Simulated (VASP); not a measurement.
The cell holds one AlP (zinc blende) (110) slab, with vacuum along c, ions free to move until forces fall under 0.03 eV/Å, no reconstruction beyond this cell, dipole correction on. Ionisation potential and electron affinity count from the cell's own band edges, surface states included.

Data:

```
CELL_PARAMETERS angstrom
      5.50557     0.00000     0.00000
      0.00000     3.89302     0.00000
      0.00000     0.00000    26.80426
ATOMIC_POSITIONS crystal
  Al 0.94254 0.00000 0.66467
  Al 0.51913 0.50000 0.61270
  Al 0.01588 0.00000 0.53490
  Al 0.51588 0.50000 0.46510
  Al 0.01913 0.00000 0.38730
  Al 0.44254 0.50000 0.33533
  P  0.26828 0.00000 0.60816
  P  0.74089 0.50000 0.68877
  P  0.26327 0.00000 0.46219
  P  0.76327 0.50000 0.53781
  P  0.24089 0.00000 0.31123
  P  0.76828 0.50000 0.39184
```

All values below come from PBE GGA, VASP's PBE PAW potentials (set 64) (plane waves; VASP). Run with 400 eV cut-off, 4×5×1 Γ-centred mesh, Gaussian smearing of 0.050 eV, potentials Al P.

Slab and bulk use different k-meshes, so the surface energy is good to a few per cent at best.

* **surface energy**: 0.90 J/m²
* **ionisation potential**: 5.70 eV
* **electron affinity**: 4.31 eV

The cell is a thin slab with vacuum, built from AlP (zinc blende): (110) face.
